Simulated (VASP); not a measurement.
# MoWSeS3 (an interface model) in VASP: single point with HSE06

Aim: the single point of MoWSeS3 (an interface model) with HSE06.

Program: VASP 6.6.1. These are calculated values, not measurements. Logs are shortened: lines on timing, memory, paths and dates and some standing lists are left out, and cuts for length are marked.

### 1 Starting point

The cell holds a interface, 6 atoms: a = 3.149 Å, b = 3.149 Å, c = 24.520 Å, α = 90.00°, β = 90.00°, γ = 120.00°.

The cell was built by a generator and needn't be a form met in nature.

### 2 Single point, HSE06

The input, POSCAR:

```
MoWSeS3
1.0
    3.1489957537      0.0000000000      0.0000000000
   -1.5744978769      2.7271103191      0.0000000000
    0.0000000000      0.0000000000     24.5200000000
S Mo W Se
3 1 1 1
Direct
    0.6666666667      0.3333333333      0.3156778734
    0.6666666667      0.3333333333      0.4420952737
    0.0000000000      0.0000000000      0.5529830092
    0.3333333333      0.6666666667      0.3790199389
    0.3333333333      0.6666666667      0.6160451798
    0.0000000000      0.0000000000      0.6864299484
```

The input, INCAR.step1:

```
SYSTEM = MoWSeS3
PREC = Accurate
ENCUT = 520
EDIFF = 1E-5
ISMEAR = 0
SIGMA = 0.04
LREAL = .FALSE.
LASPH = .TRUE.
NELM = 100
ALGO = Normal
ISIF = 2
LWAVE = .TRUE.
LCHARG = .FALSE.
LDIPOL = .TRUE.
IDIPOL = 3
DIPOL = 0.5 0.5 0.499
GGA = PE
NBANDS = 35
```

The input, INCAR.step2:

```
SYSTEM = MoWSeS3
PREC = Accurate
ENCUT = 520
EDIFF = 1E-6
ISMEAR = 0
SIGMA = 0.04
LREAL = .FALSE.
LASPH = .TRUE.
NELM = 100
ALGO = Normal
ISIF = 2
LWAVE = .FALSE.
LCHARG = .FALSE.
LDIPOL = .TRUE.
IDIPOL = 3
DIPOL = 0.5 0.5 0.499
GGA = PE
LHFCALC = .TRUE.
HFSCREEN = 0.2079
PRECFOCK = Fast
ISTART = 1
NBANDS = 35
```

The input, KPOINTS:

```
regular mesh
0
G
  6 6 1
  0 0 0
```

Potentials or basis: VASP PAW PBE potentials, release 64 (S, Mo_sv, W_sv, Se).

Run with:

```console
cat potpaw_PBE.64/S/POTCAR potpaw_PBE.64/Mo_sv/POTCAR potpaw_PBE.64/W_sv/POTCAR potpaw_PBE.64/Se/POTCAR > POTCAR
cp INCAR.step1 INCAR
mpirun -np 1 vasp_std > vasp.out
cp INCAR.step2 INCAR
mpirun -np 1 vasp_std > vasp.out
```

OUTCAR:

```text
SYSTEM = MoWSeS3
   PREC = Accurate
   ENCUT = 520
   EDIFF = 1E-6
   ISMEAR = 0
   LREAL = .FALSE.
   LASPH = .TRUE.
   NELM = 100
   ISIF = 2
   GGA = PE
   LHFCALC = .TRUE.
   HFSCREEN = 0.2079
   PRECFOCK = Fast
   ISTART = 1

 ion  position               nearest neighbor table
   1  0.667  0.333  0.316-   4 2.39   4 2.39   4 2.39
   2  0.667  0.333  0.442-   4 2.39   4 2.39   4 2.39
   3  0.000  0.000  0.553-   5 2.39   5 2.39   5 2.39
   4  0.333  0.667  0.379-   2 2.39   2 2.39   2 2.39   1 2.39   1 2.39   1 2.39
   5  0.333  0.667  0.616-   3 2.39   3 2.39   3 2.39   6 2.51   6 2.51   6 2.51
   6  0.000  0.000  0.686-   5 2.51   5 2.51   5 2.51

  LATTYP: Found a hexagonal cell.
 ALAT       =     3.1489957537
 C/A-ratio  =     7.7866094202

  Lattice vectors:

 A1 = (   3.1489957537,   0.0000000000,   0.0000000000)
 A2 = (  -1.5744978769,   2.7271103191,   0.0000000000)
 A3 = (   0.0000000000,   0.0000000000,  24.5200000000)

Analysis of symmetry for initial positions (statically):
=====================================================================
 Subroutine PRICEL returns:
 Original cell was already a primitive cell.

 Routine SETGRP: Setting up the symmetry group for a
 hexagonal supercell.

 Subroutine GETGRP returns: Found  6 space group operations
 (whereof  6 operations were pure point group operations)
 out of a pool of 24 trial point group operations.

The static configuration has the point symmetry C_3v.

Analysis of symmetry for dynamics (positions and initial velocities):
=====================================================================
 Subroutine PRICEL returns:
 Original cell was already a primitive cell.

 Routine SETGRP: Setting up the symmetry group for a
 hexagonal supercell.

 Subroutine GETGRP returns: Found  6 space group operations
 (whereof  6 operations were pure point group operations)
 out of a pool of 24 trial point group operations.

The dynamic configuration has the point symmetry C_3v.

 Subroutine INISYM returns: Found  6 space group operations
 (whereof  6 operations are pure point group operations),
 and found     1 'primitive' translations

----------------------------------------------------------------------------------------

                                     Primitive cell

  volume of cell :     210.5694

  direct lattice vectors                    reciprocal lattice vectors
     3.148995754  0.000000000  0.000000000     0.317561559  0.183344251  0.000000000
    -1.574497877  2.727110319  0.000000000     0.000000000  0.366688503  0.000000000
     0.000000000  0.000000000 24.520000000     0.000000000  0.000000000  0.040783034

  length of vectors
     3.148995754  3.148995754 24.520000000     0.366688503  0.366688503  0.040783034

  position of ions in fractional coordinates (direct lattice)
     0.666666667  0.333333333  0.315677873
     0.666666667  0.333333333  0.442095274
     0.000000000  0.000000000  0.552983009
     0.333333333  0.666666667  0.379019939
     0.333333333  0.666666667  0.616045180
     0.000000000  0.000000000  0.686429948

  ion indices of the primitive-cell ions
   primitive index   ion index
                 1           1
                 2           2
                 3           3
                 4           4
                 5           5
                 6           6

----------------------------------------------------------------------------------------

 KPOINTS: regular mesh

Automatic generation of k-mesh.
 Grid dimensions read from file:
 generate k-points for:    6    6    1

 Generating k-lattice:

  Cartesian coordinates                     Fractional coordinates (reciprocal lattice)
     0.052926926  0.030557375  0.000000000     0.166666667  0.000000000  0.000000000
     0.000000000  0.061114750  0.000000000     0.000000000  0.166666667  0.000000000
     0.000000000  0.000000000  0.040783034     0.000000000  0.000000000  1.000000000

  Length of vectors
     0.061114750  0.061114750  0.040783034

  Shift w.r.t. Gamma in fractional coordinates (k-lattice)
     0.000000000  0.000000000  0.000000000

 Subroutine IBZKPT returns following result:
 ===========================================

 Found      7 irreducible k-points:

 Following reciprocal coordinates:
            Coordinates               Weight
  0.000000  0.000000  0.000000      1.000000
  0.166667  0.000000  0.000000      6.000000
  0.333333  0.000000  0.000000      6.000000
  0.500000  0.000000  0.000000      3.000000
  0.166667  0.166667  0.000000      6.000000
  0.333333  0.166667  0.000000     12.000000
  0.333333  0.333333  0.000000      2.000000
   k-points           NKPTS =      7   k-points in BZ     NKDIM =     36   number of bands    NBANDS=     35
   number of dos      NEDOS =    301   number of ions     NIONS =      6
   total plane-waves  NPLWV = 110592
   dimension x,y,z NGX =    24 NGY =   24 NGZ =  192
   dimension x,y,z NGXF=    48 NGYF=   48 NGZF=  384
   ions per type =               3   1   1   1
   NGX,Y,Z   is equivalent  to a cutoff of  12.67, 12.67, 13.02 a.u.
   NGXF,Y,Z  is equivalent  to a cutoff of  25.34, 25.34, 26.04 a.u.
 SYSTEM =  MoWSeS3
   PREC   = accura    normal or accurate (medium, high low for compatibility)
   ISTART =      1    job   : 0-new  1-cont  2-samecut
   ICHARG =      0    charge: 1-file 2-atom 10-const
   ISPIN  =      1    spin polarized calculation?
   LNONCOLLINEAR =      F non collinear calculations
   LSORBIT =      F    spin-orbit coupling
   LASPH  =      T    aspherical Exc in radial PAW
   ENCUT  =  520.0 eV  38.22 Ry    6.18 a.u.   5.86  5.86 45.59*2*pi/ulx,y,z
   NELM   =    100;   NELMIN=  2; NELMDL=  0     # of ELM steps
   EDIFF  = 0.1E-05   stopping-criterion for ELM
   LREAL  =      F    real-space projection
   EDIFFG = 0.1E-04   stopping-criterion for IOM
   NSW    =      0    number of steps for IOM
   IBRION =     -1    ionic relax: 0-MD 1-quasi-New 2-CG
   NFREE  =      0    steps in history (QN), initial steepest desc. (CG)
   ISIF   =      2    stress and relaxation
   ISYM   =      3    0-nonsym 1-usesym 2-fastsym
   POTIM  = 0.5000    time-step for ionic-motion
   TEBEG  =    0.0;   TEEND  =   0.0 temperature during run
   PSTRESS=    0.0 pullay stress
   NELECT =      52.0000    total number of electrons
   NUPDOWN=      -1.0000    fix difference up-down
   EMIN   =  10.00;   EMAX   =-10.00  energy-range for DOS
   EFERMI =   0.00;   METHOD = LEGACY
   ISMEAR =     0;   SIGMA  =   0.04  broadening in eV -4-tet -1-fermi 0-gaus
   EFERMI_NEDOS =   21; number of points for ismear=-14 and -15
   IALGO  =     38    algorithm
   IMIX   =      1    mixing-type and parameters
     AMIX     =   0.40;   BMIX     =  1.00
     AMIX_MAG =   1.60;   BMIX_MAG =  1.00
  volume/ion in A,a.u.               =      35.09       236.83
  Fermi-wavevector in a.u.,A,eV,Ry     =   1.027096  1.940929 14.353131  1.054925
  Thomas-Fermi vector in A             =   2.161023
   LORBIT       =      0    0 simple, 1 ext, 2 COOP (PROOUT), +10 PAW based schemes
   GGA     = PE    functional components
   LHFCALC =     T    Hartree Fock is set to
   PRECFOCK=fast      Normal, Fast or Accurate (Low or Medium for compatibility)
   ENCUT4O =  -1.0   cutoff for four orbital integrals eV
   NKREDX  =     1    reduce k-point grid by
   NKREDY  =     1    reduce k-point grid by
   NKREDZ  =     1    reduce k-point grid by
   AEXX    =    0.2500 exact exchange contribution
   HFSCREEN=    0.2079 screening length (either q_TF or 0.3 A-1)
   HFSCREENC=   0.2079 screening length for correlation (either q_TF or 0.3 A-1)
   ENCUTFOCK=  -1.0 apply spherical cutoff to Coloumb kernel
   IVDW    =     0    specifies the selected vdW correction
   LEPSILON=     F    determine dielectric tensor
   LRPA    =     F    only Hartree local field effects (RPA)
 non-spin polarized calculation
 Gauss-broadening in eV      SIGMA  =   0.04
  energy-cutoff  :      520.00
  volume of cell :      210.57
 maximum number of plane-waves:      5688
 NGX is ok and might be reduce to    24
  NGX = 14; NGY = 14; NGZ =112

 number of electron      51.9999998 magnetization

 dipolmoment           0.000000      0.000000     -0.036734 electrons x Angstroem

 Free energy of the ion-electron system (eV)
  ---------------------------------------------------
  ext. energy  EPLUGINS =         0.00000000
  ---------------------------------------------------
  free energy    TOTEN  =       -52.90278493 eV

  energy without entropy =      -52.90278493  energy(sigma->0) =      -52.90278493

 E-fermi :   1.6305     XC(G=0):  -4.9076

 val. band max:        1.2030288546   @ k =   0.0000   0.0000   0.0000
 cond. band min:       2.5927252032   @ k =   0.3333   0.3333   0.0000
 fundamental gap:      1.3896963487
 Fermi energy:         1.6305355131

 k-point     1 :       0.0000    0.0000    0.0000
  band No.  band energies     occupation
      1     -77.3084      2.00000
      2     -64.4757      2.00000
      3     -40.1759      2.00000
      4     -39.8904      2.00000
      5     -39.8904      2.00000
      6     -37.2333      2.00000
[... 27 lines left out ...]
     34       4.7122      0.00000
     35       5.6187      0.00000

 k-point     2 :       0.1667    0.0000    0.0000
  band No.  band energies     occupation
      1     -77.3021      2.00000
      2     -64.4628      2.00000
      3     -40.1544      2.00000
      4     -40.0077      2.00000
      5     -39.9175      2.00000
      6     -37.2080      2.00000
[... 27 lines left out ...]
     34       5.2703      0.00000
     35       6.2633      0.00000
[... 150 lines left out ...]
     34       6.3165      0.00000
     35       7.5327      0.00000

 k-point     7 :       0.3333    0.3333    0.0000
  band No.  band energies     occupation
      1     -77.2801      2.00000
      2     -64.4174      2.00000
      3     -40.2212      2.00000
      4     -40.1969      2.00000
      5     -40.0784      2.00000
      6     -37.3151      2.00000
[... 27 lines left out ...]
     34       7.2940      0.00000
     35       7.3429      0.00000

------------------------ aborting loop because EDIFF is reached ----------------------------------------

 vacuum level on the upper side and lower side of the slab       (xc-potential included)        -0.379         0.379

  FORCE on cell =-STRESS in cart. coord.  units (eV):
  Direction    XX          YY          ZZ          XY          YZ          ZX
  --------------------------------------------------------------------------------------
  -------------------------------------------------------------------------------------
  Total        2.6411969      2.6411969      0.7981341     -0.0000000     -0.0000000     -0.0000000
  in kB       20.0963006     20.0963006      6.0728314     -0.0000000     -0.0000000     -0.0000000
  external PRESSURE =      15.4218108 kB  Pullay stress =       0.0000000 kB

 VOLUME and BASIS-vectors are now :
 -----------------------------------------------------------------------------
  energy-cutoff  :      520.00
  volume of cell :      210.57
      direct lattice vectors                 reciprocal lattice vectors
     3.148995754  0.000000000  0.000000000     0.317561559  0.183344251  0.000000000
    -1.574497877  2.727110319  0.000000000     0.000000000  0.366688503  0.000000000
     0.000000000  0.000000000 24.520000000     0.000000000  0.000000000  0.040783034

 POSITION                                       TOTAL-FORCE (eV/Angst)
 -----------------------------------------------------------------------------------
      1.57450      0.90904      7.74042         0.000000     -0.000000      0.106235
      1.57450      0.90904     10.84018         0.000000     -0.000000     -0.380007
      0.00000      0.00000     13.55914        -0.000000      0.000000      0.339851
     -0.00000      1.81807      9.29357         0.000000     -0.000000     -0.125385
     -0.00000      1.81807     15.10543         0.000000     -0.000000      0.169516
      0.00000      0.00000     16.83126         0.000000     -0.000000     -0.110210
 -----------------------------------------------------------------------------------
    total drift:                               -0.000000     -0.000000      0.000909

  FREE ENERGIE OF THE ION-ELECTRON SYSTEM (eV)
  ---------------------------------------------------
  free  energy   TOTEN  =       -52.9027849258 eV

  energy  without entropy=      -52.9027849258  energy(sigma->0) =      -52.90278493

 vacuum level on the upper side and lower side of the slab         5.927         6.701
```

Wall time 34 min (1 thread of Intel Xeon Platinum 8488C (Sapphire Rapids), shared host); peak memory 0.51 GiB.

Results:

* Free energy: -52.9028 eV
* Largest force: 0.380 eV/Å
* Band gap on the k mesh: 1.39 eV, indirect (least direct gap 2.02 eV)

Forces in eV/Å, atoms in the order of the input:
```
S    0.000  0.000  0.106
S    0.000  0.000 -0.380
S    0.000  0.000  0.340
Mo   0.000  0.000 -0.125
W    0.000  0.000  0.170
Se   0.000  0.000 -0.110
```

Levels at points of the mesh, in eV from the valence-band top:
| k point | band 22 | band 23 | band 24 | band 25 | band 26 | band 27 | band 28 | band 29 | band 30 | band 31 |
| --- | --- | --- | --- | --- | --- | --- | --- | --- | --- | --- |
| (0.00, 0.00, 0.00) | -2.57 | -1.87 | -1.87 | -1.27 | 0.00 | 2.70 | 2.70 | 2.98 | 2.98 | 3.27 |
| (0.50, 0.00, 0.00) | -2.87 | -2.05 | -1.91 | -1.62 | -1.52 | 2.17 | 2.75 | 3.11 | 3.21 | 3.72 |

Caveat: the PAW data sets were made with another functional, which shifts forces and pressure a little; spin-orbit coupling is left out, which moves the levels of the heavy elements.
